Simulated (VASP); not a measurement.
# Si (Fd-3m) in VASP: a series of runs

Runs on Si. Level: PBE. Tasks: single point.

Everything below comes from runs of VASP 6.6.1. Logs are shortened: lines on timing, memory, paths and dates and some standing lists are left out, and cuts for length are marked.

### Step 1. The cell of the first run

Symmetry: Fd-3m, No. 227, cubic system. Conventional cell: a = 5.470 Å, b = 5.470 Å, c = 5.470 Å, α = 90.00°, β = 90.00°, γ = 90.00°. Within 3.1 Å of Si (site symmetry -43m) lie 4 Si at 2.37 Å.

### Step 2. Single point, PBE

Contents of INCAR:

```
ALGO = Normal
EDIFF = 1E-6
ENCUT = 500
GGA = PE
GGA_COMPAT = F
ISIF = 2
ISMEAR = -1
LASPH = T
LCHARG = F
LREAL = F
LWAVE = F
NBANDS = 26
NELM = 120
PREC = Accurate
SIGMA = 0.1
```

Contents of KPOINTS:

```
k-points
0
Gamma
  2 2 2
```

Contents of POSCAR:

```
Si
1.0
    5.4702051400      0.0000000000      0.0000000000
    0.0000000000      5.4702051400      0.0000000000
    0.0000000000      0.0000000000      5.4702051400
Si
8
Direct
    0.5000000000      0.5000000000      0.0000000000
    0.0000000000      0.0000000000      0.0000000000
    0.5000000000      0.0000000000      0.5000000000
    0.0000000000      0.5000000000      0.5000000000
    0.7500000000      0.2500000000      0.2500000000
    0.2500000000      0.7500000000      0.2500000000
    0.7500000000      0.7500000000      0.7500000000
    0.2500000000      0.2500000000      0.7500000000
```

Potentials or basis: VASP PAW PBE potentials, release 64 (Si).

On the command line:

```bash
$ cat potpaw_PBE.64/Si/POTCAR > POTCAR
$ mpirun -np 1 vasp_std > vasp.out
```

OUTCAR:

```text
EDIFF = 1E-6
   ENCUT = 500
   GGA = PE
   ISIF = 2
   ISMEAR = -1
   LASPH = T
   LREAL = F
   NELM = 120
   PREC = Accurate

 ion  position               nearest neighbor table
   1  0.500  0.500  0.000-   5 2.37   6 2.37   7 2.37   8 2.37
   2  0.000  0.000  0.000-   5 2.37   6 2.37   7 2.37   8 2.37
   3  0.500  0.000  0.500-   5 2.37   6 2.37   7 2.37   8 2.37
   4  0.000  0.500  0.500-   5 2.37   6 2.37   7 2.37   8 2.37
   5  0.750  0.250  0.250-   1 2.37   2 2.37   3 2.37   4 2.37
   6  0.250  0.750  0.250-   1 2.37   2 2.37   3 2.37   4 2.37
   7  0.750  0.750  0.750-   1 2.37   2 2.37   3 2.37   4 2.37
   8  0.250  0.250  0.750-   1 2.37   2 2.37   3 2.37   4 2.37

  LATTYP: Found a simple cubic cell.
 ALAT       =     5.4702051400

  Lattice vectors:

 A1 = (   5.4702051400,   0.0000000000,   0.0000000000)
 A2 = (   0.0000000000,   5.4702051400,   0.0000000000)
 A3 = (   0.0000000000,   0.0000000000,   5.4702051400)

Analysis of symmetry for initial positions (statically):
=====================================================================
 Subroutine PRICEL returns following result:

  LATTYP: Found a face centered cubic cell.
 ALAT       =     5.4702051400

  Lattice vectors:

 A1 = (   2.7351025700,  -2.7351025700,   0.0000000000)
 A2 = (   2.7351025700,   0.0000000000,   2.7351025700)
 A3 = (   0.0000000000,  -2.7351025700,   2.7351025700)

   4 primitive cells build up your supercell.

 Routine SETGRP: Setting up the symmetry group for a
 simple cubic supercell.

 Subroutine GETGRP returns: Found 48 space group operations
 (whereof 24 operations were pure point group operations)
 out of a pool of 48 trial point group operations.

The static configuration has the point symmetry T_d .
 The point group associated with its full space group is O_h .

Analysis of symmetry for dynamics (positions and initial velocities):
=====================================================================
 Subroutine PRICEL returns following result:

  LATTYP: Found a face centered cubic cell.
 ALAT       =     5.4702051400

  Lattice vectors:

 A1 = (   2.7351025700,  -2.7351025700,   0.0000000000)
 A2 = (   2.7351025700,   0.0000000000,   2.7351025700)
 A3 = (   0.0000000000,  -2.7351025700,   2.7351025700)

[... 89 lines left out ...]
   EDIFF  = 0.1E-05   stopping-criterion for ELM
   LREAL  =      F    real-space projection
   EDIFFG = 0.1E-04   stopping-criterion for IOM
   NSW    =      0    number of steps for IOM
   IBRION =     -1    ionic relax: 0-MD 1-quasi-New 2-CG
   NFREE  =      0    steps in history (QN), initial steepest desc. (CG)
   ISIF   =      2    stress and relaxation
   ISYM   =      2    0-nonsym 1-usesym 2-fastsym
   POTIM  = 0.5000    time-step for ionic-motion
   TEBEG  =    0.0;   TEEND  =   0.0 temperature during run
   PSTRESS=    0.0 pullay stress
   NELECT =      32.0000    total number of electrons
   NUPDOWN=      -1.0000    fix difference up-down
   EMIN   =  10.00;   EMAX   =-10.00  energy-range for DOS
   EFERMI =   0.00;   METHOD = LEGACY
   ISMEAR =    -1;   SIGMA  =   0.10  broadening in eV -4-tet -1-fermi 0-gaus
   EFERMI_NEDOS =   21; number of points for ismear=-14 and -15
   IALGO  =     38    algorithm
   IMIX   =      4    mixing-type and parameters
     AMIX     =   0.40;   BMIX     =  1.00
     AMIX_MAG =   1.60;   BMIX_MAG =  1.00
  volume/ion in A,a.u.               =      20.46       138.08
  Fermi-wavevector in a.u.,A,eV,Ry     =   0.950141  1.795505 12.282893  0.902767
  Thomas-Fermi vector in A             =   2.078489
   LORBIT       =      0    0 simple, 1 ext, 2 COOP (PROOUT), +10 PAW based schemes
   GGA     = PE    functional components
   LHFCALC =     F    Hartree Fock is set to
   AEXX    =    0.0000 exact exchange contribution
   IVDW    =     0    specifies the selected vdW correction
   LEPSILON=     F    determine dielectric tensor
   LRPA    =     F    only Hartree local field effects (RPA)
 non-spin polarized calculation
  energy-cutoff  :      500.00
  volume of cell :      163.69
 maximum number of plane-waves:      4224
 NGX is ok and might be reduce to    40
   NGX = 19   NGY = 19   NGZ = 19

 number of electron      31.9999997 magnetization

 Free energy of the ion-electron system (eV)
  ---------------------------------------------------
  ext. energy  EPLUGINS =         0.00000000
  ---------------------------------------------------
  free energy    TOTEN  =       -42.56974710 eV

  energy without entropy =      -42.54464087  energy(sigma->0) =      -42.55719398

 E-fermi :   5.9852     XC(G=0):  -9.2965

 val. band max:        5.6549182039   @ k =   0.0000   0.0000   0.0000
 cond. band min:       6.3886270412   @ k =   0.0000   0.0000   0.0000
 fundamental gap:      0.7337088373
 Fermi energy:         5.9852488097

 k-point     1 :       0.0000    0.0000    0.0000
  band No.  band energies     occupation
      1      -6.1633      2.00000
      2      -2.0940      2.00000
      3      -2.0940      2.00000
      4      -2.0940      2.00000
      5      -2.0940      2.00000
      6      -2.0940      2.00000
[... 105 lines left out ...]
     25       8.9827      0.00000
     26       8.9827      0.00000

------------------------ aborting loop because EDIFF is reached ----------------------------------------

  FORCE on cell =-STRESS in cart. coord.  units (eV):
  Direction    XX          YY          ZZ          XY          YZ          ZX
  --------------------------------------------------------------------------------------
  -------------------------------------------------------------------------------------
  Total        0.6674731      0.6674731      0.6674731     -0.0000000      0.0000000     -0.0000000
  in kB        6.5333138      6.5333138      6.5333138     -0.0000000      0.0000000     -0.0000000
  external PRESSURE =       6.5333138 kB  Pullay stress =       0.0000000 kB

 VOLUME and BASIS-vectors are now :
 -----------------------------------------------------------------------------
  energy-cutoff  :      500.00
  volume of cell :      163.69
      direct lattice vectors                 reciprocal lattice vectors
     5.470205140  0.000000000  0.000000000     0.182808501  0.000000000  0.000000000
     0.000000000  5.470205140  0.000000000     0.000000000  0.182808501  0.000000000
     0.000000000  0.000000000  5.470205140     0.000000000  0.000000000  0.182808501

 POSITION                                       TOTAL-FORCE (eV/Angst)
 -----------------------------------------------------------------------------------
      2.73510      2.73510      0.00000         0.000000     -0.000000      0.000000
      0.00000      0.00000      0.00000        -0.000000      0.000000      0.000000
      2.73510      0.00000      2.73510        -0.000000      0.000000      0.000000
      0.00000      2.73510      2.73510         0.000000     -0.000000      0.000000
      4.10265      1.36755      1.36755        -0.000000      0.000000     -0.000000
      1.36755      4.10265      1.36755         0.000000     -0.000000     -0.000000
      4.10265      4.10265      4.10265         0.000000     -0.000000     -0.000000
      1.36755      1.36755      4.10265        -0.000000      0.000000     -0.000000
 -----------------------------------------------------------------------------------
    total drift:                                0.000000      0.000000     -0.000000

  FREE ENERGIE OF THE ION-ELECTRON SYSTEM (eV)
  ---------------------------------------------------
  free  energy   TOTEN  =       -42.5697470979 eV

  energy  without entropy=      -42.5446408675  energy(sigma->0) =      -42.55719398
```

It took 15 s on 1 thread of Intel Xeon Platinum 8375C at 2.90GHz (Ice Lake), shared host; peak memory 0.22 GiB.

Results:

```yaml
Free_energy: -42.5697 eV
Pressure: 0.7 GPa
Band_gap_on_the_k_mesh: 0.73 eV
```

Levels at points of the mesh, in eV from the valence-band top:
| k point | band 14 | band 15 | band 16 | band 17 | band 18 | band 19 |
| --- | --- | --- | --- | --- | --- | --- |
| (0.00, 0.00, 0.00) | 0.00 | 0.00 | 0.00 | 0.73 | 0.73 | 0.73 |
| (0.50, 0.00, 0.00) | -1.86 | -1.86 | -1.86 | 1.13 | 1.13 | 3.12 |
| (0.50, 0.50, 0.00) | -1.31 | -1.31 | -1.31 | 2.42 | 2.42 | 2.42 |
| (0.50, 0.50, 0.50) | -1.18 | -1.18 | -1.18 | 1.46 | 1.46 | 1.46 |

Caveat: the k points lie up to 0.57 Å⁻¹ apart. A k mesh can miss the band edges.

### Step 3. Single point, PBE

Contents of INCAR:

```
SYSTEM = Si
  PREC = Accurate
  ENCUT = 500
  EDIFF = 1E-6
  ISMEAR = -1
  SIGMA = 0.1
  LREAL = .FALSE.
  LASPH = .TRUE.
  NELM = 120
  ALGO = Normal
  ISIF = 2
  LWAVE = .FALSE.
  LCHARG = .FALSE.
  GGA = PE
  NBANDS = 26
  GGA_COMPAT = .FALSE.
```

Contents of KPOINTS:

```
regular mesh
0
G
  2 2 2
  0 0 0
```

POSCAR is that of step 2.

Potentials or basis: VASP PAW PBE potentials, release 64 (Si).

On the command line:

```bash
$ cat potpaw_PBE.64/Si/POTCAR > POTCAR
$ mpirun -np 1 vasp_std > vasp.out
```

Run time: 15 s. Hardware: 1 thread of Intel Xeon Platinum 8375C at 2.90GHz (Ice Lake), shared host; peak memory 0.22 GiB.

Results (log left out):

- Free energy: -42.5697 eV
- Pressure: 0.7 GPa
- Band gap on the k mesh: 0.73 eV

Levels at points of the mesh, in eV from the valence-band top:
```tsv
k point	band 13	band 14	band 15	band 16	band 17	band 18	band 19	band 20
(0.00, 0.00, 0.00)	-2.80	0.00	0.00	0.00	0.73	0.73	0.73	0.73
(0.50, 0.00, 0.00)	-1.86	-1.86	-1.86	-1.86	1.13	1.13	3.12	3.12
(0.50, 0.50, 0.00)	-1.31	-1.31	-1.31	-1.31	2.42	2.42	2.42	2.42
(0.50, 0.50, 0.50)	-1.18	-1.18	-1.18	-1.18	1.46	1.46	1.46	1.46
```

Caveat: the k points lie up to 0.57 Å⁻¹ apart. A hybrid or GW would open this gap; PBE tends to underestimate it.
